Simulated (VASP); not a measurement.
Level of theory: PBE GGA, VASP's PBE PAW potentials (set 64) (plane waves; VASP).

VASP ran on this input.

File POSCAR:
```
Rh
39.40
  0.0685595685   0.0000000000   0.0000000000
 -0.0685595685   0.0685595685   0.0000000000
  0.0000000000   0.0000000000   0.5000000000
Rh
4
direct
  0.0000000000   0.0000000000   0.4517770000
  0.0000000000   0.5000000000   0.3553300000
  0.0000000000   0.0000000000   0.6446700000
  0.0000000000   0.5000000000   0.5482230000
```

**KPOINTS**
```
Automatic mesh
0
Gamma
8 6 1
0 0 0
```

INCAR:
```
# general
SYSTEM   =  Rh
PREC     =  Accurate
ENCUT    =  300
LREAL    =  .False.
LASPH    =  .True.

# electronic loop
EDIFF    =  1E-6
NELM     =  100
ALGO     =  Normal
LMAXMIX  =  4

# smearing
ISMEAR   =  0
SIGMA    =  0.136

# functional
GGA      =  PE

# ions
ISIF     =  2

# output
LWAVE    =  .False.
LCHARG   =  .False.
```

POTCAR, in this order: Rh_pv (PBE.64 set). Program: vasp_std.

The resulting files:

### OUTCAR
```
 ion  position               nearest neighbor table
   1  0.000  0.000  0.452-   4 2.69   4 2.69   4 2.69   4 2.69   2 2.69   2 2.69   2 2.69   2 2.69
  LATTYP: Found a simple tetragonal cell.
 ALAT       =     2.7012470000
 C/A-ratio  =     7.2929280440
 Subroutine PRICEL returns:
 Original cell was already a primitive cell.
 Subroutine GETGRP returns: Found 16 space group operations
The static configuration has the point symmetry C_4v.
 The point group associated with its full space group is D_4h.
The dynamic configuration has the point symmetry C_4v.
 Subroutine INISYM returns: Found 16 space group operations
 Subroutine IBZKPT returns following result:
 Found     21 irreducible k-points:

 Following reciprocal coordinates:
            Coordinates               Weight
  0.000000  0.000000  0.000000      1.000000
  0.125000  0.000000  0.000000      2.000000
  0.250000  0.000000  0.000000      4.000000
  0.375000  0.000000  0.000000      2.000000
  0.500000  0.000000  0.000000      1.000000
  0.000000  0.166667  0.000000      2.000000
  0.125000  0.166667  0.000000      2.000000
  0.250000  0.166667  0.000000      4.000000
  0.375000  0.166667  0.000000      2.000000
  0.500000  0.166667  0.000000      2.000000
 -0.375000  0.166667  0.000000      2.000000
 -0.250000  0.166667  0.000000      4.000000
 -0.125000  0.166667  0.000000      2.000000
  0.000000  0.333333  0.000000      2.000000
  0.125000  0.333333  0.000000      2.000000
  0.375000  0.333333  0.000000      2.000000
  0.500000  0.333333  0.000000      2.000000
 -0.375000  0.333333  0.000000      2.000000
 -0.125000  0.333333  0.000000      2.000000
  0.000000  0.500000  0.000000      2.000000
  0.125000  0.500000  0.000000      4.000000
   k-points           NKPTS =     21   k-points in BZ     NKDIM =     21   number of bands    NBANDS=     36
   number of dos      NEDOS =    301   number of ions     NIONS =      4
...
```

**OSZICAR**
```
       N       E                     dE             d eps       ncg     rms          rms(c)
DAV:   1     0.434616756906E+03    0.43462E+03   -0.32033E+04  2024   0.111E+03
DAV:   2    -0.165019612289E+02   -0.45112E+03   -0.44009E+03  1712   0.386E+02
DAV:   3    -0.284257859547E+02   -0.11924E+02   -0.11393E+02  1732   0.664E+01
DAV:   4    -0.286523053499E+02   -0.22652E+00   -0.22564E+00  1816   0.819E+00
DAV:   5    -0.286580804528E+02   -0.57751E-02   -0.57746E-02  1788   0.112E+00    0.167E+01
DAV:   6    -0.270119532125E+02    0.16461E+01   -0.56943E+00  1552   0.176E+01    0.644E+00
DAV:   7    -0.277822243645E+02   -0.77027E+00   -0.32849E+00  1620   0.127E+01    0.905E+00
DAV:   8    -0.269484531284E+02    0.83377E+00   -0.37982E+00  1712   0.165E+01    0.357E+00
DAV:   9    -0.268906211031E+02    0.57832E-01   -0.14747E-01  1672   0.276E+00    0.921E-01
DAV:  10    -0.268836244204E+02    0.69967E-02   -0.18819E-02  1744   0.962E-01    0.165E-01
DAV:  11    -0.268832737403E+02    0.35068E-03   -0.97580E-04  1624   0.214E-01    0.126E-01
DAV:  12    -0.268828668170E+02    0.40692E-03   -0.51586E-04  1748   0.169E-01    0.251E-02
DAV:  13    -0.268827840286E+02    0.82788E-04   -0.11648E-04  1740   0.502E-02    0.170E-02
DAV:  14    -0.268827423001E+02    0.41729E-04   -0.56975E-05  1404   0.362E-02    0.172E-02
DAV:  15    -0.268827617324E+02   -0.19432E-04   -0.30987E-05  1392   0.366E-02    0.130E-02
DAV:  16    -0.268828065462E+02   -0.44814E-04   -0.82699E-06  1256   0.188E-02    0.511E-03
DAV:  17    -0.268828713248E+02   -0.64779E-04   -0.65216E-06  1176   0.684E-03    0.332E-03
DAV:  18    -0.268829089456E+02   -0.37621E-04   -0.25608E-06  1000   0.712E-03    0.345E-03
DAV:  19    -0.268829380654E+02   -0.29120E-04   -0.15949E-06   972   0.423E-03    0.134E-03
DAV:  20    -0.268829516431E+02   -0.13578E-04   -0.10200E-06  1016   0.153E-03    0.426E-04
DAV:  21    -0.268829534849E+02   -0.18418E-05   -0.99826E-08   892   0.109E-03    0.215E-04
DAV:  22    -0.268829537691E+02   -0.28414E-06   -0.28950E-08   852   0.468E-04
   1 F= -.26882954E+02 E0= -.26849437E+02  d E =-.670329E-01
```

### OUTCAR
```
------------------------ aborting loop because EDIFF is reached ----------------------------------------
  FORCE on cell =-STRESS in cart. coord.  units (eV):
  Direction    XX          YY          ZZ          XY          YZ          ZX
  --------------------------------------------------------------------------------------
  Total       -2.8250561     -2.8250561     -1.3042619      0.0000000      0.0000000      0.0000000
  in kB      -31.4878374    -31.4878374    -14.5371937      0.0000000      0.0000000      0.0000000
  external PRESSURE =     -25.8376228 kB  Pullay stress =       0.0000000 kB
  volume of cell :      143.75
      direct lattice vectors                 reciprocal lattice vectors
     2.701247000  0.000000000  0.000000000     0.370199393  0.370199393  0.000000000
    -2.701247000  2.701247000  0.000000000     0.000000000  0.370199393  0.000000000
     0.000000000  0.000000000 19.700000000     0.000000000  0.000000000  0.050761421
 POSITION                                       TOTAL-FORCE (eV/Angst)
 -----------------------------------------------------------------------------------
      0.00000      0.00000      8.90001         0.000000     -0.000000     -0.464321
     -1.35062      1.35062      7.00000         0.000000      0.000000      0.359056
      0.00000      0.00000     12.70000        -0.000000      0.000000     -0.359056
     -1.35062      1.35062     10.79999         0.000000      0.000000      0.464321
 -----------------------------------------------------------------------------------
    total drift:                               -0.000000      0.000000      0.000000
  FREE ENERGIE OF THE ION-ELECTRON SYSTEM (eV)
  ---------------------------------------------------
  free  energy   TOTEN  =       -26.8829537691 eV

  energy  without entropy=      -26.8159208830  energy(sigma->0) =      -26.84943733
```
(Selected blocks of OUTCAR.)

At this cut-off the stress carries a Pulay error, which pulls relaxed volumes low. The cell holds a wide vacuum, so values per volume refer to the whole cell.

The cell is an unrelaxed four-layer fcc Rh(001) slab with vacuum, run without spin polarization. The 8×6 k-mesh lacks the fourfold symmetry of the square lattice and is coarse for a metal, so the energy, forces and stress aren't converged with k-points.
